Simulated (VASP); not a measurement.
# PbC (Pm-3m): band edges, masses and strain, part 2 of 3

Aim: the gap of PbC, the masses at its band edges and their response to strain. The cell is generated by rule, not measured, and may not be a known phase.

VASP 6.6.1, plane waves and PAW; the level of theory is named at each step.

Still holding for the runs below: The k-mesh is coarse for a metal.

So far. Step 3 (Bands on a dense mesh): At -6.1 GPa the cell is away from the equilibrium volume of this level: left free, it would shrink.

The structure was built from a prototype and need not be the compound's stable phase.

## Step 4: Bands with spin-orbit coupling

This step: PBE, spin-orbit coupling; plane waves and PAW (Pb_d, C); invented cell (VASP 6.6.1).

Spin-orbit coupling can split and shift the band edges, more so for heavy elements, so the bands are solved again with spinors.

File INCAR:

```
SYSTEM = PbC
PREC = Accurate
ENCUT = 520
EDIFF = 1E-06
NELM = 100
ISMEAR = 0
SIGMA = 0.02
LREAL = .FALSE.
ALGO = Normal
GGA = PE
LNONCOLLINEAR = .TRUE.
MAGMOM = 0 0 0 0 0 0
NBANDS = 30
GGA_COMPAT = .FALSE.
LASPH = .TRUE.
LSORBIT = .TRUE.
LORBIT = 11
LWAVE = .FALSE.
LCHARG = .FALSE.
KPAR = 4
ISIF = 2
```

File POSCAR:

```
PbC
1.0
    3.3827000000      0.0000000000      0.0000000000
    0.0000000000      3.3827000000      0.0000000000
    0.0000000000      0.0000000000      3.3827000000
Pb C
1 1
Direct
    0.0000000000      0.0000000000      0.0000000000
    0.5000000000      0.5000000000      0.5000000000
```

File KPOINTS:

```
Automatic mesh
0
Gamma
8 8 8
0 0 0
```

File KPOINTS_OPT:

```
Line mode
16
Line-mode
Reciprocal
  0.00000000   0.00000000   0.00000000 GAMMA
  0.00000000   0.50000000   0.00000000 X

  0.00000000   0.50000000   0.00000000 X
  0.50000000   0.50000000   0.00000000 M

  0.50000000   0.50000000   0.00000000 M
  0.00000000   0.00000000   0.00000000 GAMMA

  0.00000000   0.00000000   0.00000000 GAMMA
  0.50000000   0.50000000   0.50000000 R

  0.50000000   0.50000000   0.50000000 R
  0.00000000   0.50000000   0.00000000 X

  0.50000000   0.50000000   0.00000000 M
  0.50000000   0.50000000   0.50000000 R
```

Potentials, in the order of the species: Pb_d and C (PBE family, release 64).

Launch:

```sh
$ mpirun -np 4 vasp_ncl
```

The program printed:

```text
[... set-up lines as in an earlier step ...]
 entering main loop
       N       E                     dE             d eps       ncg     rms          rms(c)
DAV:   1     0.189526331004E+03    0.18953E+03   -0.82571E+03  2116   0.138E+03
DAV:   2     0.997006255519E+01   -0.17956E+03   -0.17139E+03  2166   0.390E+02
DAV:   3    -0.804861444684E+01   -0.18019E+02   -0.17399E+02  2736   0.136E+02
DAV:   4    -0.887662715660E+01   -0.82801E+00   -0.82246E+00  2484   0.288E+01
DAV:   5    -0.891080641584E+01   -0.34179E-01   -0.34173E-01  2934   0.616E+00    0.264E+00
DAV:   6    -0.857284706491E+01    0.33796E+00   -0.12648E+00  3062   0.964E+00    0.902E-01
DAV:   7    -0.856724204591E+01    0.56050E-02   -0.11851E-01  2540   0.263E+00    0.566E-01
DAV:   8    -0.856976338399E+01   -0.25213E-02   -0.47857E-02  2642   0.179E+00    0.486E-01
DAV:   9    -0.856380530613E+01    0.59581E-02   -0.14132E-02  2852   0.953E-01    0.691E-02
DAV:  10    -0.856396900573E+01   -0.16370E-03   -0.17049E-03  2416   0.213E-01    0.320E-02
DAV:  11    -0.856398514420E+01   -0.16138E-04   -0.49165E-05  2656   0.762E-02    0.131E-02
DAV:  12    -0.856398166225E+01    0.34819E-05   -0.60757E-06  2662   0.277E-02    0.214E-03
DAV:  13    -0.856398156011E+01    0.10214E-06   -0.41026E-07  1514   0.477E-03
   1 F= -.85639816E+01 E0= -.85637203E+01  d E =-.522450E-03  mag=    -0.0000    -0.0000    -0.0000
 Start KPOINTS_OPT (optional k-point list driver)
k-point batch [1-35\96]
       N       E                     dE             ncg
DAV:   1     0.382007972907E+04   -0.10307E+05     2100
DAV:   2    -0.251604444393E+04   -0.63361E+04     2136
DAV:   3    -0.316553814486E+04   -0.64949E+03     2762
DAV:   4    -0.319591802732E+04   -0.30380E+02     2452
DAV:   5    -0.319719274267E+04   -0.12747E+01     2952
DAV:   6    -0.319722823457E+04   -0.35492E-01     2648
DAV:   7    -0.319722930223E+04   -0.10677E-02     2976
DAV:   8    -0.319722931097E+04   -0.87440E-05     2562
DAV:   9    -0.319722931113E+04   -0.16547E-06     1526
[...]
k-point batch [71-96\96]
       N       E                     dE             ncg
DAV:   1     0.988628773802E+04   -0.14772E+05     1566
DAV:   2     0.529836059374E+04   -0.45879E+04     1614
DAV:   3     0.485847903891E+04   -0.43988E+03     1974
DAV:   4     0.483915192498E+04   -0.19327E+02     1802
DAV:   5     0.483825136311E+04   -0.90056E+00     2266
DAV:   6     0.483823323153E+04   -0.18132E-01     2010
DAV:   7     0.483823296929E+04   -0.26224E-03     2286
DAV:   8     0.483823296544E+04   -0.38492E-05     1760
DAV:   9     0.483823296531E+04   -0.12887E-06     1206
```

The job ended after 39 s (4 MPI ranks of Intel Xeon 6975P-C (Granite Rapids), shared host; peak memory 1.2 GiB).

From OUTCAR (step 4):

```text
The static configuration has the point symmetry O_h .

 Found     35 irreducible k-points:

   k-points           NKPTS =     35   k-points in BZ     NKDIM =     35   number of bands    NBANDS=     30

   NELECT =      18.0000    total number of electrons

 E-fermi :   6.2488

 k-point     1 :       0.0000    0.0000    0.0000
  band No.  band energies     occupation
    ...
     16       5.3811      1.00000
     17       5.8184      1.00000
     18       5.8184      1.00000
     19       5.8184      1.00000
     20       5.8184      1.00000
     21      12.7022      0.00000
     22      12.7022      0.00000
     23      14.0070      0.00000
     24      14.0070      0.00000
     25      14.0070      0.00000
    ...

 k-point     2 :       0.1250    0.0000    0.0000
  band No.  band energies     occupation
    ...
     16       5.5029      1.00000
     17       5.8987      1.00000
     18       5.8987      1.00000
     19       5.9634      1.00000
     20       5.9634      1.00000
     21      11.9647      0.00000
     22      11.9647      0.00000
     23      13.6254      0.00000
     24      13.6254      0.00000
     25      14.1323      0.00000
    ...

  Total       -1.1860368     -1.1860368     -1.1860368     -0.0000000      0.0000000      0.0000000
  in kB      -49.0928541    -49.0928541    -49.0928541     -0.0000000      0.0000000      0.0000000
  external PRESSURE =     -49.0928541 kB  Pullay stress =       0.0000000 kB

  FREE ENERGIE OF THE ION-ELECTRON SYSTEM (eV)
  ---------------------------------------------------
  free  energy   TOTEN  =        -8.5639815601 eV

  energy  without entropy=       -8.5634591100  energy(sigma->0) =       -8.56372034

 Spin-Orbit-Coupling matrix elements
 Ion:    1  E_soc:     -0.8917816
 Ion:    2  E_soc:     -0.0001171

 total charge
# of ion       s       p       d       tot
------------------------------------------
    1        1.417   0.623   9.842  11.882
    2        1.009   1.054   0.000   2.063
--------------------------------------------------
tot          2.426   1.677   9.842  13.944

 magnetization (x)
# of ion       s       p       d       tot
------------------------------------------
    1        0.000  -0.000   0.000   0.000
    2        0.000   0.000   0.000   0.000
--------------------------------------------------
tot          0.000  -0.000   0.000   0.000

 magnetization (y)
# of ion       s       p       d       tot
------------------------------------------
    1       -0.000  -0.000   0.000  -0.000
    2        0.000   0.000   0.000   0.000
--------------------------------------------------
tot         -0.000  -0.000   0.000  -0.000

 magnetization (z)
# of ion       s       p       d       tot
------------------------------------------
    1       -0.000  -0.000  -0.000  -0.000
    2        0.000   0.000   0.000   0.000
--------------------------------------------------
tot         -0.000  -0.000  -0.000  -0.000

[... 8 parts as in an earlier step ...]

[... 5 further parts left out ...]
```

LASPH is on here and off in scalar runs of this session, so a comparison with those holds both changes.

This step gave:

```
SCF cycles              : 13
bands                   : 30
irreducible k-points    : 35
free energy (TOTEN)     : -8.564 eV
energy at zero smearing : -8.564 eV
Fermi energy            : 6.249 eV
pressure                : -4.909 GPa
```

The spin moment in the PAW sphere vanishes on all atoms.

On-site spin-orbit energy by atom:

```
atom  on-site spin-orbit energy (eV)
 Pb1                          -0.892
  C2                           0.000
```

The electronic bands at the labelled points (eV, zero at the Fermi level; # counts the bands kept):

```
          point     #5     #6     #7     #8     #9    #10    #11    #12
              Γ  -0.87  -0.87  -0.43  -0.43  -0.43  -0.43   6.45   6.45
0.47 of the way  -0.46  -0.46  -0.07  -0.07   0.04   0.04   4.43   4.43
              X   0.73   0.73   0.76   0.76   1.05   1.05   1.52   1.52
0.53 of the way  -2.49  -2.49  -1.28  -1.28   0.81   0.81   3.52   3.52
              M  -4.31  -4.31  -3.82  -3.82   0.86   0.86   4.36   4.36
0.53 of the way  -2.39  -2.39   0.28   0.28   1.15   1.15   3.19   3.19
              Γ  -0.87  -0.87  -0.43  -0.43  -0.43  -0.43   6.45   6.45
0.47 of the way  -1.87  -1.87  -1.55  -1.55   0.83   0.83   3.70   3.70
              R  -1.23  -1.23  -1.23  -1.23  -1.15  -1.15  -1.09  -1.09
0.53 of the way  -2.27  -2.27  -0.94  -0.94  -0.31  -0.31   2.21   2.21
              X   0.73   0.73   0.76   0.76   1.05   1.05   1.52   1.52
      jump to M  -4.31  -4.31  -3.82  -3.82   0.86   0.86   4.36   4.36
0.47 of the way  -3.53  -3.53  -3.04  -3.04  -0.16  -0.16   2.36   2.36
              R  -1.23  -1.23  -1.23  -1.23  -1.15  -1.15  -1.09  -1.09
```

Of the projections kept (Pb, C), the largest for each band there; the rest of the weight can lie on other orbitals:

```
point       #5       #6       #7       #8       #9      #10      #11      #12
    Γ   C 0.69   C 0.69   C 0.81   C 0.81   C 0.81   C 0.81  Pb 0.65  Pb 0.65
    X   C 0.96   C 0.96   C 0.96   C 0.96  Pb 0.67  Pb 0.67   C 0.68   C 0.68
    M  Pb 0.59  Pb 0.59  Pb 0.50  Pb 0.50   C 1.00   C 1.00   C 0.54   C 0.54
    Γ   C 0.69   C 0.69   C 0.81   C 0.81   C 0.81   C 0.81  Pb 0.65  Pb 0.65
    R   C 0.88   C 0.88   C 0.88   C 0.88   C 0.88   C 0.88  Pb 1.00  Pb 1.00
    X   C 0.96   C 0.96   C 0.96   C 0.96  Pb 0.67  Pb 0.67   C 0.68   C 0.68
```

## Step 5: Orbitals for bands with HSE06

This step: PBE; plane waves and PAW (Pb_d, C); invented cell (VASP 6.6.1).

The hybrid starts from PBE orbitals, which saves many expensive cycles.

File INCAR:

```
SYSTEM = PbC
PREC = Accurate
ENCUT = 520
EDIFF = 1E-05
NELM = 100
ISMEAR = 0
SIGMA = 0.02
LREAL = .FALSE.
ALGO = Normal
GGA = PE
NBANDS = 15
LORBIT = 11
LWAVE = .TRUE.
LCHARG = .FALSE.
KPAR = 4
```

POSCAR is that of step 4.

File KPOINTS:

```
Automatic mesh
0
Gamma
4 4 4
0 0 0
```

Launch:

```sh
$ mpirun -np 4 vasp_std
```

The program printed:

```text
[... set-up lines as in an earlier step ...]
 entering main loop
       N       E                     dE             d eps       ncg     rms          rms(c)
DAV:   1     0.124613423552E+03    0.12461E+03   -0.88701E+03   308   0.135E+03
DAV:   2    -0.799513703025E+00   -0.12541E+03   -0.12060E+03   342   0.324E+02
DAV:   3    -0.839162604026E+01   -0.75921E+01   -0.72360E+01   363   0.795E+01
DAV:   4    -0.857459503866E+01   -0.18297E+00   -0.18165E+00   351   0.137E+01
DAV:   5    -0.858205194160E+01   -0.74569E-02   -0.74567E-02   429   0.271E+00    0.268E+00
DAV:   6    -0.817295858623E+01    0.40909E+00   -0.12626E+00   403   0.930E+00    0.967E-01
DAV:   7    -0.816954285721E+01    0.34157E-02   -0.89047E-02   307   0.188E+00    0.601E-01
DAV:   8    -0.818174551980E+01   -0.12203E-01   -0.56644E-02   410   0.187E+00    0.605E-01
DAV:   9    -0.816304553686E+01    0.18700E-01   -0.30095E-02   464   0.139E+00    0.130E-01
DAV:  10    -0.816521308999E+01   -0.21676E-02   -0.54734E-03   351   0.449E-01    0.322E-01
DAV:  11    -0.816300551496E+01    0.22076E-02   -0.20454E-03   395   0.292E-01    0.496E-02
DAV:  12    -0.816304841708E+01   -0.42902E-04   -0.10251E-04   306   0.609E-02    0.610E-02
DAV:  13    -0.816299703110E+01    0.51386E-04   -0.45473E-05   338   0.416E-02    0.356E-03
DAV:  14    -0.816299755756E+01   -0.52646E-06   -0.42167E-06   171   0.174E-02
   1 F= -.81629976E+01 E0= -.81620209E+01  d E =-.195322E-02
 writing wavefunctions
```

It took 3.2 s on 4 MPI ranks; peak memory 0.58 GiB.

From OUTCAR (step 5):

```text
   k-points           NKPTS =     10   k-points in BZ     NKDIM =     10   number of bands    NBANDS=     15

   NELECT =      18.0000    total number of electrons

 E-fermi :   6.3257

 k-point     1 :       0.0000    0.0000    0.0000
  band No.  band energies     occupation
    ...
      6      -6.2326      2.00000
      7       1.5662      2.00000
      8       5.7709      2.00000
      9       5.7709      2.00000
     10       5.7709      2.00000
     11      13.9783      0.00000
     12      13.9783      0.00000
     13      14.3016      0.00000
     14      14.3016      0.00000
     15      14.3016      0.00000

  Total       -1.3676251     -1.3676251     -1.3676251      0.0000000      0.0000000      0.0000000
  in kB      -56.6092236    -56.6092236    -56.6092236      0.0000000      0.0000000      0.0000000
  external PRESSURE =     -56.6092236 kB  Pullay stress =       0.0000000 kB

  FREE ENERGIE OF THE ION-ELECTRON SYSTEM (eV)
  ---------------------------------------------------
  free  energy   TOTEN  =        -8.1629975576 eV

  energy  without entropy=       -8.1610443347  energy(sigma->0) =       -8.16202095

[... 7 parts as in an earlier step ...]

[... 10 further parts left out ...]
```

Numbers from this step:

- SCF cycles: 14
- bands: 15
- irreducible k-points: 10
- free energy (TOTEN): -8.163 eV
- energy at zero smearing: -8.162 eV
- Fermi energy: 6.326 eV
- pressure: -5.661 GPa

The run ends at a pressure of -5.66 GPa.

[end of part 2 of 3]

[Lines on the potential files, build, host, timing and source positions are cut from VASP's logs without a mark.]

[Logs are printed without paths, hosts, clocks, repeated set-up lines and the standing remarks that a program may print on its own settings, such as how far it seeks lower states.]

[Hosts, paths, dates, database ids (printed as entryN), source tags and the programs' standing remarks are cut or masked in the printed files.]

[In band tables of VASP the shares of atoms and orbitals are scaled to a sum of 1 inside the atoms' spheres.]
